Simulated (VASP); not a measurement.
Level of theory: LDA (Ceperley-Alder, Perdew-Zunger), VASP's LDA PAW potentials (set 64) (plane waves; VASP).

Input for VASP

**INCAR**
```
# general
SYSTEM   =  Cs atom
PREC     =  Normal
ENCUT    =  520   # plane-wave cut-off (eV)
LREAL    =  .False.   # projection in real space or not
LASPH    =  .True.   # aspherical one-centre terms
ISYM     =  0

# electronic loop
EDIFF    =  1E-6   # SCF stop (eV)
NELM     =  200
ALGO     =  All   # all-band CG
LMAXMIX  =  4   # l cut-off of mixed one-centre charges

# smearing
ISMEAR   =  0   # Gaussian
SIGMA    =  0.01

# spin
ISPIN    =  2   # spin-polarised
MAGMOM   =  1
NUPDOWN  =  1

# output
LWAVE    =  .False.
LCHARG   =  .False.
LORBIT   =  10
```

**POSCAR**
```
Cs atom
1
   12.0000000000     0.0000000000     0.0000000000
    0.0000000000    12.5000000000     0.0000000000
    0.0000000000     0.0000000000    13.0000000000
Cs
1
Direct
  0.0000000000   0.0000000000   0.0000000000
```

**KPOINTS**
```
K-points
0
G
 1 1 1
```

POTCAR, in this order: Cs_sv (LDA.64 set). Program: vasp_gam. Read from the step before: WAVECAR.

Output of the run:

OSZICAR:
```
       N       E                     dE             d eps       ncg     rms           ort
SDA:   1    -0.128979981005E+00   -0.12898E+00    0.00000E+00     9   0.408E-08   0.000E+00
SDA:   2    -0.128979982977E+00   -0.19725E-08   -0.13961E-08     9   0.870E-09   0.164E-08
   1 F= -.12897998E+00 E0= -.12897998E+00  d E =-.451460E-12  mag=     1.0000
```

OUTCAR:
```
------------------------ aborting loop because EDIFF is reached ----------------------------------------
  FORCE on cell =-STRESS in cart. coord.  units (eV):
  Direction    XX          YY          ZZ          XY          YZ          ZX
  --------------------------------------------------------------------------------------
  Total       -0.1019325     -0.0739044     -0.0518348      0.0000001      0.0000002      0.0000001
  in kB       -0.0837508     -0.0607220     -0.0425890      0.0000001      0.0000001      0.0000001
  external PRESSURE =      -0.0623539 kB  Pullay stress =       0.0000000 kB
  volume of cell :     1950.00
      direct lattice vectors                 reciprocal lattice vectors
    12.000000000  0.000000000  0.000000000     0.083333333  0.000000000  0.000000000
     0.000000000 12.500000000  0.000000000     0.000000000  0.080000000  0.000000000
     0.000000000  0.000000000 13.000000000     0.000000000  0.000000000  0.076923077
 POSITION                                       TOTAL-FORCE (eV/Angst)
 -----------------------------------------------------------------------------------
      0.00000      0.00000      0.00000        -0.000000      0.000000     -0.000000
 -----------------------------------------------------------------------------------
    total drift:                               -0.000000      0.000000     -0.000000
  FREE ENERGIE OF THE ION-ELECTRON SYSTEM (eV)
  ---------------------------------------------------
  free  energy   TOTEN  =        -0.1289799830 eV

  energy  without entropy=       -0.1289799830  energy(sigma->0) =       -0.12897998

 total charge

# of ion       s       p       d       tot
------------------------------------------
    1        1.859   4.661   0.000   6.520

 magnetization (x)

# of ion       s       p       d       tot
------------------------------------------
    1        0.040  -0.013   0.000   0.027
```
(Selected blocks of OUTCAR.)

The atom is in its ground configuration, with one unpaired 6s electron.

The cell is a free atom in a box.
